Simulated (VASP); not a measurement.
# Sr12HO in VASP: further runs

Runs on Sr12HO. Level: PBE+D3(BJ). Tasks: single point.

All numbers are computed with VASP 6.6.1; they aren't measurements. Logs are shortened: lines on timing, memory, paths and dates and some standing lists are left out, and cuts for length are marked.

**1. The cell of the first run**

The cell holds a slab with vacuum, 14 atoms: a = 8.598 Å, b = 8.598 Å, c = 18.021 Å, α = 90.00°, β = 90.00°, γ = 60.00°.

**2. Single point, PBE+D3(BJ)**

File INCAR:

```
  PREC = Accurate
  ENCUT = 520
  EDIFF = 1E-7
  ISMEAR = 0
  SIGMA = 0.15
  LREAL = F
  LASPH = T
  NELM = 60
  ALGO = Normal
  ISIF = 2
  LWAVE = F
  LCHARG = F
  GGA = PE
  IVDW = 12
  NBANDS = 76
```

File KPOINTS:

```
regular mesh
0
Gamma
  3 3 1
```

File POSCAR:

```
Sr12HO
1.0
    8.5984180000      0.0000000000      0.0000000000
    4.2992090000      7.4464490000      0.0000000000
    0.0000000000      0.0000000000     18.0205790000
Sr O H
12 1 1
Direct
    0.1666667136      0.1666666890      0.0554921127
    0.6666667136      0.1666666890      0.0554921127
    0.1666666890      0.6666666219      0.0554921127
    0.6666666890      0.6666666219      0.0554921127
   -0.1669638828      0.3306404167      0.2416301385
    0.3363238150      0.3306404167      0.2416301385
   -0.1715823141      0.8431649770      0.2459514758
    0.3344057079      0.8311889331      0.2385772954
   -0.0041234249      0.0071971217      0.4238697880
    0.4969267683      0.0071971217      0.4238697880
   -0.0285900817      0.5571807448      0.4192840308
    0.5030015715      0.4939972059      0.4204159034
   -0.1892741204      0.8785488224      0.3944972023
   -0.2694531247      1.0389065983      0.3624583872
```

Potentials or basis: VASP PAW PBE potentials, release 64 (Sr_sv, O, H).

Run with:

```sh
$ cat potpaw_PBE.64/Sr_sv/POTCAR potpaw_PBE.64/O/POTCAR potpaw_PBE.64/H/POTCAR > POTCAR
$ mpirun -np 1 vasp_std > vasp.out
```

OUTCAR:

```text
PREC = Accurate
   ENCUT = 520
   EDIFF = 1E-7
   ISMEAR = 0
   LREAL = F
   LASPH = T
   NELM = 60
   ISIF = 2
   GGA = PE
   IVDW = 12
 IVDW          = 12

 ion  position               nearest neighbor table
   1  0.167  0.167  0.055-   8 4.14   5 4.17   6 4.17   3 4.30   2 4.30   2 4.30   4 4.30   4 4.30
                             3 4.30
   2  0.667  0.167  0.055-   6 4.16   5 4.16   7 4.19   4 4.30   1 4.30   1 4.30   3 4.30   3 4.30
                             4 4.30
   3  0.167  0.667  0.055-   8 4.12   6 4.18   7 4.26   1 4.30   4 4.30   4 4.30   2 4.30   2 4.30
                             1 4.30
   4  0.667  0.667  0.055-   8 4.12   5 4.18   7 4.26   2 4.30   3 4.30   3 4.30   1 4.30   1 4.30
                             2 4.30
   5  0.833  0.331  0.242-  12 4.05   9 4.07   2 4.16   1 4.17   4 4.18   7 4.21  11 4.22   6 4.27
                             8 4.30   8 4.30   6 4.33   7 4.39
   6  0.336  0.331  0.242-  12 4.05  10 4.07   2 4.16   1 4.17   3 4.18   7 4.21  11 4.22   5 4.27
                             8 4.30   8 4.30   5 4.33   7 4.39
   7  0.828  0.843  0.246-  14 2.56  13 2.69  11 3.78  10 4.05   9 4.05   2 4.19   6 4.21   5 4.21
                             3 4.26   4 4.26   8 4.30   8 4.30   5 4.39   6 4.39
   8  0.334  0.831  0.239-   4 4.12   3 4.12  12 4.13   1 4.14   9 4.18  10 4.18   6 4.30   5 4.30
                             7 4.30   7 4.30   5 4.30   6 4.30
   9  0.996  0.007  0.424-  13 2.41  14 2.43  11 3.98   7 4.05   5 4.07   8 4.18  12 4.21  10 4.29
                            10 4.31  12 4.39  11 4.63
  10  0.497  0.007  0.424-  13 2.41  14 2.43  11 3.98   7 4.05   6 4.07   8 4.18  12 4.21   9 4.29
                             9 4.31  12 4.39  11 4.63
  11  0.971  0.557  0.419-  13 2.43   7 3.78   9 3.98  10 3.98   6 4.22   5 4.22  12 4.32  12 4.32
                            10 4.63   9 4.63
  12  0.503  0.494  0.420-   5 4.05   6 4.05   8 4.13  10 4.21   9 4.21  11 4.32  11 4.32   9 4.39
                            10 4.39
  13  0.811  0.879  0.394-  14 1.33   9 2.41  10 2.41  11 2.43   7 2.69
  14  0.731  0.039  0.362-  13 1.33  10 2.43   9 2.43   7 2.56

  LATTYP: Found a hexagonal cell.
 ALAT       =     8.5984185020
 C/A-ratio  =     2.0958015705

  Lattice vectors:

 A1 = (  -4.2992090000,  -7.4464490000,   0.0000000000)
 A2 = (   8.5984180000,   0.0000000000,   0.0000000000)
 A3 = (   0.0000000000,   0.0000000000,  18.0205790000)

Analysis of symmetry for initial positions (statically):
=====================================================================
 Subroutine PRICEL returns:
 Original cell was already a primitive cell.

 Routine SETGRP: Setting up the symmetry group for a
 hexagonal supercell.

 Subroutine GETGRP returns: Found  2 space group operations
 (whereof  1 operations were pure point group operations)
 out of a pool of 24 trial point group operations.

The static configuration has the point symmetry C_1 .
 The point group associated with its full space group is C_1h.

Analysis of symmetry for dynamics (positions and initial velocities):
=====================================================================
 Subroutine PRICEL returns:
 Original cell was already a primitive cell.

 Routine SETGRP: Setting up the symmetry group for a
 hexagonal supercell.

 Subroutine GETGRP returns: Found  2 space group operations
 (whereof  1 operations were pure point group operations)
 out of a pool of 24 trial point group operations.

The dynamic configuration has the point symmetry C_1 .
 The point group associated with its full space group is C_1h.

 Subroutine INISYM returns: Found  2 space group operations
 (whereof  1 operations are pure point group operations),
 and found     1 'primitive' translations

----------------------------------------------------------------------------------------

                                     Primitive cell

  volume of cell :    1153.8159

  direct lattice vectors                    reciprocal lattice vectors
     8.598418000  0.000000000  0.000000000     0.116300464 -0.067146099  0.000000000
     4.299209000  7.446449000  0.000000000     0.000000000  0.134292198  0.000000000
     0.000000000  0.000000000 18.020579000     0.000000000  0.000000000  0.055492113

  length of vectors
     8.598418000  8.598418502 18.020579000     0.134292205  0.134292198  0.055492113

  position of ions in fractional coordinates (direct lattice)
[... 43 lines left out ...]
     0.038766821 -0.022382033  0.000000000     0.333333333  0.000000000  0.000000000
     0.000000000  0.044764066  0.000000000     0.000000000  0.333333333  0.000000000
     0.000000000  0.000000000  0.055492113     0.000000000  0.000000000  1.000000000

  Length of vectors
     0.044764068  0.044764066  0.055492113

  Shift w.r.t. Gamma in fractional coordinates (k-lattice)
     0.000000000  0.000000000  0.000000000

 Subroutine IBZKPT returns following result:
 ===========================================

 Found      4 irreducible k-points:

 Following reciprocal coordinates:
            Coordinates               Weight
  0.000000  0.000000  0.000000      1.000000
  0.333333  0.000000  0.000000      4.000000
  0.000000  0.333333  0.000000      2.000000
 -0.333333  0.333333  0.000000      2.000000
   k-points           NKPTS =      4   k-points in BZ     NKDIM =      4   number of bands    NBANDS=     76
   number of dos      NEDOS =    301   number of ions     NIONS =     14
   total plane-waves  NPLWV = 573440
   dimension x,y,z NGX =    64 NGY =   64 NGZ =  140
   dimension x,y,z NGXF=   128 NGYF=  128 NGZF=  280
   ions per type =              12   1   1
   NGX,Y,Z   is equivalent  to a cutoff of  12.37, 12.37, 12.92 a.u.
   NGXF,Y,Z  is equivalent  to a cutoff of  24.75, 24.75, 25.83 a.u.
 SYSTEM =  unknown system
   PREC   = accura    normal or accurate (medium, high low for compatibility)
   ISTART =      0    job   : 0-new  1-cont  2-samecut
   ICHARG =      2    charge: 1-file 2-atom 10-const
   ISPIN  =      1    spin polarized calculation?
   LNONCOLLINEAR =      F non collinear calculations
   LSORBIT =      F    spin-orbit coupling
   LASPH  =      T    aspherical Exc in radial PAW
   ENCUT  =  520.0 eV  38.22 Ry    6.18 a.u.  15.99 15.99 33.51*2*pi/ulx,y,z
   NELM   =     60;   NELMIN=  2; NELMDL= -5     # of ELM steps
   EDIFF  = 0.1E-06   stopping-criterion for ELM
   LREAL  =      F    real-space projection
   EDIFFG = 0.1E-05   stopping-criterion for IOM
   NSW    =      0    number of steps for IOM
   IBRION =     -1    ionic relax: 0-MD 1-quasi-New 2-CG
   NFREE  =      0    steps in history (QN), initial steepest desc. (CG)
   ISIF   =      2    stress and relaxation
   ISYM   =      2    0-nonsym 1-usesym 2-fastsym
   POTIM  = 0.5000    time-step for ionic-motion
   TEBEG  =    0.0;   TEEND  =   0.0 temperature during run
   PSTRESS=    0.0 pullay stress
   NELECT =     127.0000    total number of electrons
   NUPDOWN=      -1.0000    fix difference up-down
   EMIN   =  10.00;   EMAX   =-10.00  energy-range for DOS
   EFERMI =   0.00;   METHOD = LEGACY
   ISMEAR =     0;   SIGMA  =   0.15  broadening in eV -4-tet -1-fermi 0-gaus
   EFERMI_NEDOS =   21; number of points for ismear=-14 and -15
   IALGO  =     38    algorithm
   IMIX   =      4    mixing-type and parameters
     AMIX     =   0.40;   BMIX     =  1.00
     AMIX_MAG =   1.60;   BMIX_MAG =  1.00
  volume/ion in A,a.u.               =      82.42       556.17
  Fermi-wavevector in a.u.,A,eV,Ry     =   0.784568  1.482618  8.375024  0.615547
  Thomas-Fermi vector in A             =   1.888727
   LORBIT       =      0    0 simple, 1 ext, 2 COOP (PROOUT), +10 PAW based schemes
   GGA     = PE    functional components
   LHFCALC =     F    Hartree Fock is set to
   AEXX    =    0.0000 exact exchange contribution
   IVDW    =    12    specifies the selected vdW correction
   LEPSILON=     F    determine dielectric tensor
   LRPA    =     F    only Hartree local field effects (RPA)
 non-spin polarized calculation
 Gauss-broadening in eV      SIGMA  =   0.15
  energy-cutoff  :      520.00
  volume of cell :     1153.82
 maximum number of plane-waves:     31194
   NGX = 31   NGY = 31   NGZ = 67

 number of electron     126.9999997 magnetization

 Free energy of the ion-electron system (eV)
  ---------------------------------------------------
  ext. energy  EPLUGINS =         0.00000000
  ---------------------------------------------------
  free energy    TOTEN  =       -29.32795235 eV

  energy without entropy =      -29.17272695  energy(sigma->0) =      -29.25033965

 E-fermi :  -0.0207     XC(G=0):  -4.9854

 val. band max:       -0.0264208856   @ k =   0.0000   0.3333   0.0000
 cond. band min:      -0.0111801901   @ k =   0.3333   0.0000   0.0000
 fundamental gap:      0.0152406955
 Fermi energy:        -0.0207157988

 k-point     1 :       0.0000    0.0000    0.0000
  band No.  band energies     occupation
      1     -36.9904      2.00000
      2     -36.9842      2.00000
      3     -36.9821      2.00000
      4     -36.9722      2.00000
      5     -36.8899      2.00000
      6     -36.7097      2.00000
[... 301 lines left out ...]
     74       0.8578      0.00000
     75       0.8665      0.00000
 [bands above 75 left out]

------------------------ aborting loop because EDIFF is reached ----------------------------------------

 Edisp (eV)   -1.92146

 E8    (eV) :    -1.0557

  FORCE on cell =-STRESS in cart. coord.  units (eV):
  Direction    XX          YY          ZZ          XY          YZ          ZX
  --------------------------------------------------------------------------------------
  -------------------------------------------------------------------------------------
  Total      -1.18026    -2.51584    -0.16124     0.00000     0.00388     0.00000
  in kB      -1.63889    -3.49347    -0.22389     0.00000     0.00539     0.00000
  external pressure =       -1.79 kB  Pullay stress =        0.00 kB

 VOLUME and BASIS-vectors are now :
 -----------------------------------------------------------------------------
  energy-cutoff  :      520.00
  volume of cell :     1153.82
      direct lattice vectors                 reciprocal lattice vectors
     8.598418000  0.000000000  0.000000000     0.116300464 -0.067146099  0.000000000
     4.299209000  7.446449000  0.000000000     0.000000000  0.134292198  0.000000000
     0.000000000  0.000000000 18.020579000     0.000000000  0.000000000  0.055492113

 POSITION                                       TOTAL-FORCE (eV/Angst)
 -----------------------------------------------------------------------------------
      2.14960      1.24107      1.00000        -0.000000     -0.004719     -0.022406
      6.44881      1.24107      1.00000         0.000000     -0.009412     -0.016044
      4.29921      4.96430      1.00000        -0.023386      0.007250      0.015374
      8.59842      4.96430      1.00000         0.023386      0.007250      0.015374
      8.58429      2.46210      4.35431         0.000548      0.000425     -0.000469
      4.31334      2.46210      4.35431        -0.000548      0.000425     -0.000469
     10.74802      6.27858      4.43219        -0.000000     -0.003865     -0.019661
      6.44881      6.18941      4.29930        -0.000000      0.000156      0.000277
      8.59390      0.05359      7.63838         0.051690      0.019871      0.016881
      4.30373      0.05359      7.63838        -0.051690      0.019871      0.016881
     10.74802      4.14902      7.55574         0.000000     -0.040219      0.009961
      6.44881      3.67852      7.57614         0.000000      0.000532      0.001945
     10.74803      6.54207      7.10907        -0.000000     -0.005607     -0.012841
      6.44881      0.28972      6.53171        -0.000000      0.008043     -0.004805
 -----------------------------------------------------------------------------------
    total drift:                                0.011939     -0.000516     -0.000235

  FREE ENERGIE OF THE ION-ELECTRON SYSTEM (eV)
  ---------------------------------------------------
  free  energy   TOTEN  =       -31.2494139884 eV

  energy  without entropy=      -31.0941885860  energy(sigma->0) =      -31.17180129
```

Wall time 18 min (1 thread of Intel Xeon Platinum 8259CL at 2.50GHz (Skylake/Cascade Lake), shared host); peak memory 1.1 GiB.

Results:

```
Free energy                : -31.2494 eV
Largest force              : 0.058 eV/Å
Band gap on the k mesh     : zero (an odd number of electrons rules out a gap without spin polarisation)
Dispersion energy per atom : -0.137 eV
```

Forces in eV/Å, atoms in the order of the input:
```
Sr   0.000 -0.005 -0.022
Sr   0.000 -0.009 -0.016
Sr  -0.023  0.007  0.015
Sr   0.023  0.007  0.015
Sr   0.001  0.000  0.000
Sr  -0.001  0.000  0.000
Sr   0.000 -0.004 -0.020
Sr   0.000  0.000  0.000
Sr   0.052  0.020  0.017
Sr  -0.052  0.020  0.017
Sr   0.000 -0.040  0.010
Sr   0.000  0.001  0.002
O    0.000 -0.006 -0.013
H    0.000  0.008 -0.005
```

Levels at points of the mesh, in eV from the Fermi level:
| k point | band 62 | band 63 | band 64 | band 65 | band 66 | band 67 |
| --- | --- | --- | --- | --- | --- | --- |
| (0.00, 0.00, 0.00) | -0.55 | -0.41 | -0.32 | 0.09 | 0.17 | 0.23 |

Caveat: an odd number of electrons without spin polarisation forces a metal; a magnetic or distorted state may lie lower.

**3. Single point, PBE+D3(BJ)**

File INCAR:

```
SYSTEM = Sr12HO
PREC = Accurate ; ENCUT = 520
EDIFF = 1E-6 ; ISMEAR = 0
SIGMA = 0.15 ; LREAL = .False.
LASPH = .True. ; NELM = 120
ALGO = Normal ; ISIF = 2
LWAVE = .False. ; LCHARG = .False.
GGA = PE ; IVDW = 12
NBANDS = 76 ; GGA_COMPAT = .False.
NELMDL = -8
```

File KPOINTS:

```
Automatic mesh
0
Gamma
  3 3 1
  0 0 0
```

File POSCAR:

```
Sr12HO
1.0
    8.5984180000      0.0000000000      0.0000000000
    4.2992090000      7.4464490000      0.0000000000
    0.0000000000      0.0000000000     18.0205790000
Sr O H
12 1 1
Direct
    0.1666667136      0.1666666890      0.0554921127
    0.6666667136      0.1666666890      0.0554921127
    0.1666666219      0.6666667562      0.0554921127
    0.6666666219      0.6666667562      0.0554921127
   -0.1720537849      0.3444343740      0.2376315434
    0.3276652328      0.3443145854      0.2376934171
   -0.1718105639      0.8437970904      0.2357867636
    0.3294735409      0.8411246757      0.2373415971
   -0.0084589646      0.0201641078      0.4162104336
    0.4885870113      0.0201917719      0.4161118796
   -0.0130502669      0.5262323021      0.4194825261
    0.4912271162      0.5173939954      0.4225016299
   -0.1784499879      0.8571117589      0.4198895607
   -0.1880926746      0.8767023047      0.4734165312
```

Potentials or basis: VASP PAW PBE potentials, release 64 (Sr_sv, O, H).

Run with:

```sh
$ cat potpaw_PBE.64/Sr_sv/POTCAR potpaw_PBE.64/O/POTCAR potpaw_PBE.64/H/POTCAR > POTCAR
$ mpirun -np 1 vasp_std > vasp.out
```

It took 23 min on 1 thread of Intel Xeon Platinum 8259CL at 2.50GHz (Skylake/Cascade Lake), shared host; peak memory 1.1 GiB.

Results (log left out):

```
Free energy                : -31.5713 eV
Largest force              : 0.822 eV/Å
Band gap on the k mesh     : zero (an odd number of electrons rules out a gap without spin polarisation)
Dispersion energy per atom : -0.136 eV
```

Forces on the atoms (eV/Å):
```
Sr   0.000  0.017 -0.048
Sr   0.000  0.022 -0.049
Sr  -0.007  0.022 -0.053
Sr   0.007  0.022 -0.054
Sr   0.004  0.015 -0.029
Sr  -0.004  0.017 -0.033
Sr   0.000  0.002  0.040
Sr   0.000 -0.008 -0.036
Sr   0.023 -0.009 -0.107
Sr  -0.025 -0.011 -0.103
Sr  -0.001 -0.051 -0.083
Sr   0.002  0.001 -0.013
O    0.001 -0.033 -0.255
H   -0.002 -0.005  0.822
```

Levels at points of the mesh, in eV from the Fermi level:
```tsv
k point	band 62	band 63	band 64	band 65	band 66	band 67
(0.00, 0.00, 0.00)	-0.50	-0.44	-0.43	0.15	0.18	0.21
```

Caveat: an odd number of electrons without spin polarisation forces a metal; a magnetic or distorted state may lie lower.

(Continued in part 2 of 3.)

The gap in the log of VASP goes by the Fermi energy; the results here count the filled bands.